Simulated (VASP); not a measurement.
Calculation: r2SCAN meta-GGA, VASP's PBE PAW potentials (set 64) (plane waves; VASP).

The input files of a VASP run:

File POSCAR:
```
LiH
2.7822110
  0.0000000000   0.7177917505   0.6962579980
  0.6962579980   0.0000000000   0.6962579980
  0.6962579980   0.7177917505   0.0000000000
Li H
1 1
Direct
  0.0000000000   0.0000000000   0.0000000000
  0.5000000000   0.5000000000   0.5000000000
```

**KPOINTS**
```
kpoints
0
Gamma
 10 10 10
```

**INCAR**
```
SYSTEM = LiH
PREC = Accurate
ENCUT = 600
EDIFF = 1E-7
NELM = 100
ALGO = Normal
LREAL = .FALSE.
LASPH = .TRUE.
ISMEAR = 0
SIGMA = 0.05
METAGGA = R2SCAN
LMIXTAU = .TRUE.
LWAVE = .FALSE.
LCHARG = .FALSE.
ISIF = 2
```

POTCAR, in this order: Li_sv H (PBE.64 set). Program: vasp_std.

Output of the run:

File OSZICAR:
```
       N       E                     dE             d eps       ncg     rms          rms(c)
DAV:   1    -0.203137656396E+01   -0.20314E+01   -0.17146E+03  1248   0.712E+02
DAV:   2    -0.730992391200E+01   -0.52785E+01   -0.52257E+01  1788   0.739E+01
DAV:   3    -0.741442615144E+01   -0.10450E+00   -0.10450E+00  1398   0.983E+00
DAV:   4    -0.741576890288E+01   -0.13428E-02   -0.13428E-02  1782   0.933E-01
DAV:   5    -0.741577770435E+01   -0.88015E-05   -0.88015E-05  1464   0.524E-02    0.279E+00
DAV:   6    -0.688914369942E+01    0.52663E+00   -0.21605E-01  1854   0.418E+00    0.189E+00
DAV:   7    -0.715542944448E+01   -0.26629E+00   -0.10047E+00  1668   0.529E+00    0.115E+00
DAV:   8    -0.667963961576E+01    0.47579E+00   -0.23546E-01  1290   0.478E+00    0.289E-01
DAV:   9    -0.679649824420E+01   -0.11686E+00   -0.71922E-02  1224   0.367E+00    0.130E-01
DAV:  10    -0.680804570193E+01   -0.11547E-01   -0.18884E-02  1224   0.123E+00    0.108E-01
DAV:  11    -0.680789959379E+01    0.14611E-03   -0.12048E-03  1494   0.328E-01    0.259E-02
DAV:  12    -0.680792361804E+01   -0.24024E-04   -0.14877E-04  1242   0.174E-01    0.187E-02
DAV:  13    -0.680796892430E+01   -0.45306E-04   -0.89489E-05  1284   0.111E-01    0.285E-03
DAV:  14    -0.680798422127E+01   -0.15297E-04   -0.13225E-05  1320   0.482E-02    0.549E-04
DAV:  15    -0.680798510091E+01   -0.87964E-06   -0.72574E-07  1476   0.976E-03    0.692E-04
DAV:  16    -0.680798568719E+01   -0.58629E-06   -0.19479E-07  1428   0.575E-03    0.113E-03
DAV:  17    -0.680798765473E+01   -0.19675E-05   -0.57647E-07  1224   0.805E-03    0.232E-04
DAV:  18    -0.680798745116E+01    0.20357E-06   -0.16265E-08  1026   0.154E-03    0.295E-05
DAV:  19    -0.680798762343E+01   -0.17227E-06   -0.92987E-10   630   0.415E-04    0.237E-05
DAV:  20    -0.680798775414E+01   -0.13071E-06   -0.35830E-10   648   0.307E-04    0.995E-06
DAV:  21    -0.680798779655E+01   -0.42409E-07   -0.90650E-11   636   0.144E-04
   1 F= -.68079878E+01 E0= -.68079878E+01  d E =-.136526E-27
```

OUTCAR:
```
------------------------ aborting loop because EDIFF is reached ----------------------------------------
  FORCE on cell =-STRESS in cart. coord.  units (eV):
  Direction    XX          YY          ZZ          XY          YZ          ZX
  --------------------------------------------------------------------------------------
  Total        0.3389204      0.0701240      0.3389204     -0.0000000      0.0000000      0.0000000
  in kB       36.2300782      7.4961481     36.2300782     -0.0000000      0.0000000      0.0000000
  external PRESSURE =      26.6521015 kB  Pullay stress =       0.0000000 kB
  volume of cell :       14.99
      direct lattice vectors                 reciprocal lattice vectors
     0.000000000  1.997048104  1.937136661    -0.258112920  0.250369532  0.258112920
     1.937136661  0.000000000  1.937136661     0.258112920 -0.250369532  0.258112920
     1.937136661  1.997048104  0.000000000     0.258112920  0.250369532 -0.258112920
  FREE ENERGIE OF THE ION-ELECTRON SYSTEM (eV)
  ---------------------------------------------------
  free  energy   TOTEN  =        -6.8079877965 eV

  energy  without entropy=       -6.8079877965  energy(sigma->0) =       -6.80798780
```
(Selected blocks of OUTCAR.)

OUTCAR:
```
 val. band max:        0.2312248335   @ k =   0.5000   0.5000   0.0000

 cond. band min:       3.3932190092   @ k =   0.5000   0.0000   0.5000


 Fermi energy:         0.5999331503

 k-point     1 :       0.0000    0.0000    0.0000
  band No.  band energies     occupation
      1     -45.5054      2.00000
      2      -5.5729      2.00000
      3      18.7343      0.00000
      4      20.2330      0.00000
      5      20.2333      0.00000
      6      20.5458      0.00000

 k-point     2 :       0.1000    0.0000    0.0000
  band No.  band energies     occupation
      1     -45.4996      2.00000
      2      -5.3889      2.00000
      3      16.7486      0.00000
      4      19.3501      0.00000
      5      19.8254      0.00000
      6      19.8889      0.00000

 k-point     3 :       0.2000    0.0000    0.0000
  band No.  band energies     occupation
      1     -45.4847      2.00000
      2      -4.8518      2.00000
      3      12.9935      0.00000
      4      17.9408      0.00000
      5      19.0747      0.00000
      6      19.2122      0.00000

 k-point     4 :       0.3000    0.0000    0.0000
  band No.  band energies     occupation
      1     -45.4665      2.00000
      2      -4.0297      2.00000
      3       9.5379      0.00000
      4      16.7372      0.00000
      5      18.6078      0.00000
      6      18.9298      0.00000

 k-point     5 :       0.4000    0.0000   -0.0000
  band No.  band energies     occupation
      1     -45.4517      2.00000
      2      -3.1385      2.00000
      3       7.0035      0.00000
      4      15.9541      0.00000
      5      18.5921      0.00000
      6      19.0834      0.00000

 k-point     6 :       0.5000    0.0000    0.0000
  band No.  band energies     occupation
      1     -45.4460      2.00000
      2      -2.7005      2.00000
      3       6.0100      0.00000
      4      15.6849      0.00000
      5      18.7653      0.00000
      6      19.3619      0.00000
...
```

The compound is LiH in the rock salt structure. This cell was strained or had an atom moved on purpose.
